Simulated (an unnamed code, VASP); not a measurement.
## Cross-check of In27P28 (start site: P_i (6-fold void)) between VASP and the unnamed code

Aim: how closely do two programs agree when they are given the same cell, functional and k mesh? The cell is taken from a series of runs on this material, whose earlier steps may have relaxed, scaled, displaced or heated it; both programs get it as it stands.

Calculated with the unnamed code; plane waves, with VASP 6.6.1 beside it; r2SCAN.

## (1) Set-up

The cell holds 55 atoms: 27 In and 28 P. Its edges and angles: a = 12.532 Å, b = 12.532 Å, c = 12.532 Å, α = 60.0°, β = 60.0°, γ = 60.0°. It derives from InP (InP (F-43m)). Nearest the centre at fractional (0.708, 0.208, 0.208): P55 at 0.15 Å, P46 at 2.39 Å, P49 at 2.40 Å, P47 at 2.40 Å, In22 at 2.70 Å, In20 at 2.70 Å, In23 at 2.73 Å, In14 at 3.69 Å. The cell carries charge +1.

As a file:

```xyz
55
Lattice="0.0000 8.8613 8.8613 8.8613 0.0000 8.8613 8.8613 8.8613 0.0000" Properties=species:S:1:pos:R:3 pbc="T T T"
In   17.7047    8.8839    8.8831
In   11.7982    2.9837    8.8867
In   14.7681    5.9144    8.8597
In   11.7990    8.8875    2.9815
In    5.8792    3.0147    3.0141
In    8.8114    5.9403    3.0104
In   14.7682    8.8604    5.9130
In    8.8109    3.0109    5.9409
In   11.8264   14.7752   14.7735
In    0.0093    2.9520    2.9510
In   11.8087    5.8945   11.7888
In   14.7899    8.8708   11.7842
In   11.8088   11.7912    5.8938
In    5.8278    5.9948    5.9927
In    8.8988    8.8722    5.8901
In   14.7897   11.7867    8.8692
In    8.8984    5.8916    8.8701
In   11.8221    8.8612    8.8596
In    0.0112    5.8897    5.8874
In   11.7793    8.9013   14.5134
In    5.9403   11.8056    5.8818
In   11.7818   14.5155    8.9053
In    6.1851    8.9045    8.9007
In    8.8657   11.8185    8.8455
In    5.9407    5.8824   11.8047
In    8.8667    8.8476   11.8169
In   11.8339   11.8158   11.8153
P     1.4794    1.4816    1.4805
P     4.4383    4.4398    1.4736
P     7.3859    7.3818    1.4698
P     4.4377    1.4746    4.4390
P     7.3246    4.5001    4.4999
P    10.3524    7.3817    4.4355
P     7.3853    1.4702    7.3815
P    10.3527    4.4374    7.3802
P    13.2963    7.3872    7.3861
P     1.4909    4.4250    4.4235
P     4.4424    7.3804    4.3639
P     7.4003   10.3250    4.4196
P     4.4418    4.3670    7.3795
P     7.4616    7.3777    7.3757
P    10.3423   10.3408    7.3929
P     7.4008    4.4208   10.3237
P    10.3422    7.3942   10.3389
P    13.2895   10.3402   10.3383
P     1.5072    7.4342    7.4350
P     4.3884   10.3205    7.4380
P     7.3849   13.2947    7.3856
P     4.3899    7.4386   10.3190
P     7.4282   10.4293   10.4281
P    10.2573   13.2564   10.4223
P     7.3853    7.3871   13.2927
P    10.2580   10.4233   13.2569
P    13.2977   13.2935   13.2924
P     3.6266    8.2158    8.2129
```

## (2) the unnamed code: single point, r2SCAN

The unnamed code runs on its PAW soft_1 files.

With cell and atoms fixed, the geometry can't cause a difference; cores, projectors, grids and the points listed under the comparison can.

Input file input.yaml:

```yaml
crystal:
  checkpoint: "../qp1.relax.run"
  host: checkpoint
total_charge: 1
basis:
  ecutwfc: 500
  xc_grid: 2
hamiltonian:
  xc: r2scan
  pseudopotentials: { kind: paw, paw: { folder: soft_1 } }
kpoints:
  mp_grid: { grid: [2, 2, 2], shift: [0.5, 0.5, 0.5] }
scf:
  occupations: { method: fixed }
  max_iter: 80
output:
  forces: true
  charged_corrections:
    epsilon: 11.88
    static_epsilon: 14.87
    defect_position: [0.708333, 0.208333, 0.208333]
  eigenvalues: true
  eigenstates: { localisation: true }
checkpoint:
  read: "../qp1.relax.run"
  write: "../qp1.semi.run"
  compress: false
  write_wavefunctions: false
  write_every: 100000
```

Launch:

```console
> dft run input.yaml --threads 32 --pin off --max-ram 84787MiB --backend cuda --events-out ev --progress --plain --runs-dir out --max-vram 78GiB
```

Numbers of over 12 decimals in the logs are rounded to 6 here.

The program printed:

```text
crystal.checkpoint: the structure is that of <dir>, a `relax` run, at its step 8: its result, under r2scan at a charge of 1 e; 55 atoms read, 0 with a starting moment; crystal.structure_sha256 for this input is
Engine: dft, aarch64-unknown-linux-gnu
Pseudopotentials: kind: paw
Pseudopotential: In, paw, valence charge 13, recommended cutoff 500 eV (meta_gga), soft_1/In.paw
Pseudopotential: P, paw, valence charge 5, recommended cutoff 500 eV (meta_gga), soft_1/P.paw
Functional definition: r2SCAN
  parameter k0 = 0.174
  parameter k1 = 0.065
  parameter a1 = 4.9479
  exchange = r2scan_x(k0 = k0, k1 = k1, a1 = a1)
  correlation = r2scan_c
device memory: the entry about to start is reckoned to put 16.6 GiB on a device that reports 118.8 GiB free (of which the cap on the GPU budget leaves the run 78.0 GiB)
GPU FFT provider: cuFFT
GPU libraries: cuBLAS 13.8.1, cuFFT 12.4.0, cuSOLVER 12.3.2
GPU matrix products: emulated (plane waves: as basis.precision tells), large ones in fixed point in workspaces of 1.00 GiB
Crystal: 55 atoms, lattice volume = 1391.640 Å³
Basis set: ecut = 500 eV, 35557 PW (Γ), exchange–correlation on 192×192×192 points (8 copies of the dense FFT grid, shifted against one another)
Bands: 300, of which v1, the nominal top of the filled ones, is band 245 counted from 1 (244 counted from 0)
Symmetry: 1 space group operations
Space group: P1 (ITA 1), of the structure as read, at distance tolerance 1.1e-4 Å
k-points: 4 of 8 (time reversal used)
Non-local potential: In, projectors of the file, l = 0: 2, l = 1: 2, l = 2: 2, l = 3: 1
Non-local potential: P, projectors of the file, l = 0: 2, l = 1: 2, l = 2: 1
PAW form: soft (Blöchl's): semilocal exchange-correlation on the pseudo side does not see the compensation charge
PAW frozen core: In, regenerated for the run's functional (the file was generated under x = pbe(κ = 0.804, μ = 0.219515), c = pbe(β = 0.066725))
PAW frozen core: P, regenerated for the run's functional (the file was generated under x = pbe(κ = 0.804, μ = 0.219515), c = pbe(β = 0.066725))
PAW one-centre angular grid: In, 590 points (default); XC on 160 Gauss nodes
PAW one-centre angular grid: P, 302 points (default); XC on 160 Gauss nodes
Initial density: read from a saved state, or passed on in memory by an earlier SCF of this step, an earlier step, the calling program or the single point that the run made first
Initial wavefunctions: those read from a saved state, or passed on in memory by an earlier step or the calling program
GPU buffer pool allocated for 884736 grid points (all kernels)
GPU transforms: local potential and band sums: pruned to the plane-wave sphere, on 96×96×96
Functional: x = r2scan, c = r2scan; τ floored in thin density (d = 2e-4 eV/Å³)
SCF iter   1: F=—  HF=-172801.988572 eV  |Δ(HF+E_count)|=         —  Δρ=1.15e-6  dr2=2.25e-8  dr2_τ=3.00e-10  Hψ=2948
preconditioner: auto → Resta (q_TF=auto, 2.293 Å⁻¹)  ε∞=3.5  [insulator: Δε(μ)=1.304 eV  Ē_g=13.811 eV  n_scr=282 (ndim 8)  ℏωp=22.0 eV  f_vac=0.016  ε∞_Penn≈3.5]
SCF iter   2: F=-172801.988572 eV  HF=-172801.988572 eV  |Δ(HF+E_count)|=   1.29e-8  Δρ=7.74e-7  dr2=1.06e-8  dr2_τ=1.13e-10  Hψ=2528
SCF 1 converged in 2 iterations: F = -172801.988572 eV  dr2 = 1.06e-8
  greatest PAW one-centre occupation: 0.982 electrons in one spin orbital (limit 2), on the In atom at site 44 (counted from 0), in its partial waves of l = 2
SCF converged after 2 iterations
Free energy (F): -172801.988572 eV
Harris-Foulkes:  -172801.988572 eV  (|F-HF|=9.08e-9)
Internal energy: -172801.988572 eV  (E = F + TS)
E sigma→0 (E₀):  -172801.988572 eV
Fermi energy:    6.888530 eV
--- Per-component energies (eV) ---
  E_band       = -1699.317274
  E_kinetic    = 7806.190878
  E_local      = -36235.625170  (includes V_loc(G=0)·N_el)
  E_nonlocal   = 9728.499000
  E_hartree    = 14556.627918
  E_xc         = -5439.295533
  E_vxc        = -4355.535032  (∫ρ·V_xc dr)
  E_paw        = -130236.933077  (= ΣΔE_a)
  E_vpaw       = -8011.374762  (= ΣTr[D̂ρ^β])
  E_aug_tail   = -0.002164  (compensation charges beyond the density's cutoff)
  E_vtau       = 255.274102  (kinetic-family band-sum trace: ∫τ·v_τ [+ j·A + Jᵃ·Aᵃ] dr)
  E_ewald      = -33004.976681
  E_core_change = 23.526256  (= ΣΔE_core)
  E_smearing   = -0.000000  (= −TS)
  E_closure    = -0.000000  (closes the sum)
  E_deformation_potential = 12.964733  (in the stress; not in F)
  Σ components = -172801.988572   (vs F -172801.988572, Δ=0.00e0)
--- Forces (eV/Å), atoms counted from 1 ---
  atom   1  In     0.00003101    -0.00124457    -0.00045949
  atom   2  P      0.00443277    -0.00082751    -0.00121487
  atom   3  In     0.00114716    -0.00108043     0.00045350
  atom   4  P     -0.00024898    -0.00222557    -0.00180224
  atom   5  In     0.00048718     0.00073971    -0.00117102
  atom   6  P      0.00006309     0.00093570    -0.00100140
  [... 49 more lines of this table ...]
  max |Σ_I F_I| component: 2.43e-4 eV/Å
--- Charged-cell corrections in eV (Makov–Payne, q = +1.000 e, ε = 11.880 of the electrons, 14.870 with the ions) ---
  F (periodic)     = -172801.988572  (uncorrected; the corrections below are reported, never added to it)
  E_corr1          = +0.156784  (monopole, q²α_M/2εL)
  F Makov-Payne    = n/a  (the rows are of the electrons' constant alone; dft place-levels tells what screens the charge)
  no potential alignment in this run, which stands beside a crystal: run the host's input off dft write-host-input, and read the two finished runs by dft place-levels (neither reads a slab, a wire or a sheet, whose cell leaves a vacuum)
--- Band table (eV) ---
  k-point 0: bands = ["-8.3177", "-8.2506", "-8.2477", "-8.2329", "-8.2307", "-8.2203", "-8.1903", "-8.1875", "-8.1472", "-8.1273", "-8.1102", "-8.1068", "-8.0904", "-8.0877", "-8.0845", "-8.0814", "-
  k-point 1: bands = ["-8.3177", "-8.2503", "-8.2453", "-8.2341", "-8.2286", "-8.2263", "-8.1891", "-8.1857", "-8.1469", "-8.1287", "-8.1116", "-8.1071", "-8.0915", "-8.0882", "-8.0833", "-8.0814", "-
  k-point 2: bands = ["-8.3177", "-8.2503", "-8.2453", "-8.2340", "-8.2285", "-8.2263", "-8.1891", "-8.1857", "-8.1469", "-8.1287", "-8.1116", "-8.1071", "-8.0915", "-8.0881", "-8.0834", "-8.0815", "-
  k-point 3: bands = ["-8.3183", "-8.2512", "-8.2481", "-8.2333", "-8.2302", "-8.2204", "-8.1894", "-8.1872", "-8.1469", "-8.1268", "-8.1129", "-8.1078", "-8.0922", "-8.0897", "-8.0853", "-8.0804", "-
```

Elapsed: 3.6 s, on 1 × NVIDIA GB200 (shared by up to 2 runs) with 32 threads of Arm Neoverse V2, shared host; peak memory 2.3 GiB.

## (3) VASP: single point, r2SCAN

The same cell, functional and mesh now go to VASP, with its own data sets.

Lines of VASP's logs that name or quote its potential files are left out.

Input file INCAR:

```
SYSTEM = In27P28
PREC = Accurate
ENCUT = 440
EDIFF = 1E-06
NELM = 120
ISMEAR = 0
SIGMA = 0.01
LREAL = Auto
ALGO = Normal
METAGGA = R2SCAN
LASPH = .TRUE.
NELECT = 490
NBANDS = 288
LORBIT = 11
LWAVE = .FALSE.
LCHARG = .FALSE.
ISIF = 2
ISYM = 0
GGA_COMPAT = .FALSE.
EFERMI = MIDGAP
LMIXTAU = .TRUE.
KPAR = 4
```

Input file POSCAR:

```
In27P28
1.0
    0.0000000000      8.8613319841      8.8613319841
    8.8613319841      0.0000000000      8.8613319841
    8.8613319841      8.8613319841      0.0000000000
In P
27 28
Direct
    0.0035200000      0.9989400000      0.9990300000
    0.0040700000      0.9987900000      0.3326400000
    0.0003400000      0.9994800000      0.6671000000
    0.0039500000      0.3325100000      0.9990000000
    0.0084400000      0.3317000000      0.3317700000
    0.0078600000      0.3318600000      0.6625000000
    0.0002900000      0.6669900000      0.9996000000
    0.0079500000      0.6624800000      0.3318300000
    0.9999800000      0.6672100000      0.6674000000
    0.3325500000      0.0004700000      0.0005800000
    0.3314700000      0.9988900000      0.3337200000
    0.3309400000      0.9989100000      0.6701300000
    0.3315700000      0.3335500000      0.9990700000
    0.3475600000      0.3287200000      0.3289500000
    0.3308500000      0.3338500000      0.6703800000
    0.3310000000      0.6698900000      0.9991300000
    0.3308400000      0.6701500000      0.3340300000
    0.3328400000      0.6669700000      0.6671500000
    0.6638900000      0.0005000000      0.0007600000
    0.6565300000      0.9813100000      0.3479800000
    0.6628300000      0.0009300000      0.6694300000
    0.6567300000      0.3482300000      0.9813400000
    0.6556600000      0.3487800000      0.3492100000
    0.6657200000      0.3324900000      0.6680000000
    0.6627900000      0.6693700000      0.0010400000
    0.6656900000      0.6678500000      0.3327600000
    0.6656600000      0.6677000000      0.6677500000
    0.0836600000      0.0834100000      0.0835400000
    0.0832300000      0.0830600000      0.4178000000
    0.0827000000      0.0831700000      0.7503300000
    0.0832800000      0.4176600000      0.0831300000
    0.0945300000      0.4132800000      0.4133000000
    0.0826500000      0.4179000000      0.7503700000
    0.0827400000      0.7502600000      0.0831700000
    0.0826600000      0.7502000000      0.4181000000
    0.0833400000      0.7501800000      0.7503100000
    0.4151500000      0.0840400000      0.0842100000
    0.4120100000      0.0804500000      0.4208700000
    0.4144000000      0.0843500000      0.7507700000
    0.4121600000      0.4206100000      0.0806500000
    0.4114400000      0.4209100000      0.4211300000
    0.4170600000      0.4172300000      0.7499000000
    0.4143700000      0.7506600000      0.0845200000
    0.4170300000      0.7497100000      0.4174100000
    0.4169200000      0.7497500000      0.7499700000
    0.7539500000      0.0850900000      0.0850000000
    0.7544100000      0.0849700000      0.4102600000
    0.7501900000      0.0832700000      0.7501200000
    0.7542700000      0.4102300000      0.0851700000
    0.7577400000      0.4190700000      0.4192000000
    0.7573000000      0.4188500000      0.7386800000
    0.7501400000      0.7499400000      0.0834900000
    0.7573500000      0.7386900000      0.4189200000
    0.7497900000      0.7502600000      0.7503800000
    0.7223600000      0.2044700000      0.2047900000
```

Input file KPOINTS:

```
Points of the shifted mesh
8
Reciprocal
 0.2500000000  0.2500000000  0.2500000000 1
 0.2500000000  0.2500000000  0.7500000000 1
 0.2500000000  0.7500000000  0.2500000000 1
 0.2500000000  0.7500000000  0.7500000000 1
 0.7500000000  0.2500000000  0.2500000000 1
 0.7500000000  0.2500000000  0.7500000000 1
 0.7500000000  0.7500000000  0.2500000000 1
 0.7500000000  0.7500000000  0.7500000000 1
```

The projector-augmented-wave data sets are In_d and P (PBE family, release 64).

Launch:

```console
> mpirun -np 8 vasp_std
```

The program printed:

```text
[banner, memory and clock lines left out]
running    8 mpi-ranks, on    1 nodes
[...]
|                                                                             |
|           W    W    AA    RRRRR   N    N  II  N    N   GGGG   !!!           |
|           W    W   A  A   R    R  NN   N  II  NN   N  G    G  !!!           |
|           W    W  A    A  R    R  N N  N  II  N N  N  G       !!!           |
|           W WW W  AAAAAA  RRRRR   N  N N  II  N  N N  G  GGG   !            |
|           WW  WW  A    A  R   R   N   NN  II  N   NN  G    G                |
|           W    W  A    A  R    R  N    N  II  N    N   GGGG   !!!           |
|                                                                             |
|     For optimal performance we recommend to set                             |
|       NCORE = 2 up to number-of-cores-per-socket                            |
|     NCORE specifies how many cores store one orbital (NPAR=cpu/NCORE).      |
|     This setting can greatly improve the performance of VASP for DFT.       |
[...]
DAV:   5    -0.980775503776E+03   -0.40776E+01   -0.40460E+01  6416   0.135E+01BRMIX: very serious problems
 the old and the new charge density differ
 old charge density:   491.00000 new  490.00000
BRMIX: very serious problems
 the old and the new charge density differ
 old charge density:   491.00000 new  490.00000
BRMIX: very serious problems
 the old and the new charge density differ
 old charge density:   491.00000 new  490.00000
BRMIX: very serious problems
 the old and the new charge density differ
 old charge density:   491.00000 new  490.00000
    0.453E+01
DAV:   6    -0.927255308142E+03    0.53520E+02   -0.51709E+01  6080   0.427E+01    0.208E+01
DAV:   7    -0.878669774947E+03    0.48586E+02   -0.14004E+01  4864   0.103E+01    0.961E+00
DAV:   8    -0.897680551082E+03   -0.19011E+02   -0.11263E+01  4872   0.972E+00    0.549E+00
DAV:   9    -0.881705052456E+03    0.15975E+02   -0.53982E+00  4752   0.662E+00    0.307E+00
[...]
DAV:  26    -0.883357590615E+03   -0.16666E-04   -0.29665E-05  5072   0.132E-02    0.163E-02
DAV:  27    -0.883357592374E+03   -0.17588E-05   -0.50305E-06  4304   0.490E-03    0.819E-03
DAV:  28    -0.883357592623E+03   -0.24935E-06   -0.33005E-07  2520   0.287E-03
   1 F= -.88335759E+03 E0= -.88335759E+03  d E =0.000000E+00
```

Parts of OUTCAR (step 3):

```text
  Total       -3.6831298     -3.8025746     -3.7879149     -0.8486064      0.3415666     -0.8352369
  in kB       -4.2403391     -4.3778543     -4.3609768     -0.9769895      0.3932412     -0.9615973
  external PRESSURE =      -4.3263901 kB  Pullay stress =       0.0000000 kB

 POSITION                                       TOTAL-FORCE (eV/Angst)
 -----------------------------------------------------------------------------------
     17.70468      8.88393      8.88313         0.001068     -0.003105     -0.001886
     11.79824      2.98370      8.88668         0.001607     -0.002717     -0.001415
     14.76812      5.91441      8.85974        -0.000425      0.001381     -0.000787
     11.79895      8.88747      2.98148         0.000436     -0.003208     -0.000960
      5.87923      3.01471      3.01409         0.000418     -0.002605     -0.001918
      8.81135      5.94028      3.01037        -0.001026      0.004443      0.000522
     14.76821      8.86036      5.91299        -0.001302      0.001062      0.000155
      8.81091      3.01090      5.94090         0.000839     -0.000063      0.002021
     11.82642     14.77521     14.77352        -0.001416      0.002184      0.000439
      0.00930      2.95198      2.95100         0.004491      0.000436      0.000248
     11.80870      5.89447     11.78876        -0.001081     -0.000047      0.000876
     14.78992      8.87081     11.78424        -0.000983      0.001033     -0.000835
     11.80879     11.79124      5.89385        -0.000634     -0.000844     -0.001596
      5.82783      5.99478      5.99274         0.001317     -0.002003      0.000315
[...]
-----------------------------------------------------------------------------------
    total drift:                               -0.030704      0.001952      0.003912

  FREE ENERGIE OF THE ION-ELECTRON SYSTEM (eV)
  ---------------------------------------------------
  free  energy   TOTEN  =      -883.3575926234 eV

  energy  without entropy=     -883.3575926234  energy(sigma->0) =     -883.35759262

[... 2 further parts left out ...]
```

The cell is charged against a uniform background.

The run ends at a pressure of -0.43 GPa, with forces up to 0.029 eV/Å.

## (4) Side by side

Known differences besides the potentials themselves: VASP keeps PBE cores, the unnamed code makes them for the functional; fixed occupations in the unnamed code, narrow Gaussian smearing in VASP; the cutoff is 500 eV in the unnamed code and 440 eV in VASP (PREC = Accurate, projectors in real space). Total energies have different zeros and are not compared.

Compared:

| quantity | unnamed code | VASP | difference |
| --- | --- | --- | --- |
| gap on the k mesh (eV) | 1.304 | 1.311 | -0.007 |

The largest component of a force difference here is 15 meV/Å. A gap on the mesh is an upper bound, since the band edges may lie between its points. The cell carries a charge of +1 e against a uniform background, so its pressure also hangs on how the neutralising background is counted, and in a defect's cell a gap may be the spacing between its levels.

## (5) Results

* difference in gap on the k mesh (single point, r2SCAN): -0.0069 eV

The difference in gap on the k mesh is -0.0069 eV (single point, r2SCAN), within the 0.08 eV picked in this series as the mark of a large difference. How closely two codes agree says nothing of how well the functional describes the real material.

[Lines on the potential files, build, host, timing and source positions are cut from VASP's logs without a mark.]

[Logs are printed without paths, hosts, clocks, repeated set-up lines and the standing remarks that a program may print on its own settings, such as how far it seeks lower states.]

[Hosts, paths, dates, database ids (printed as entryN), source tags and the programs' standing remarks are cut or masked in the printed files.]

[VASP runs that did not converge can be left out without a line of their own.]
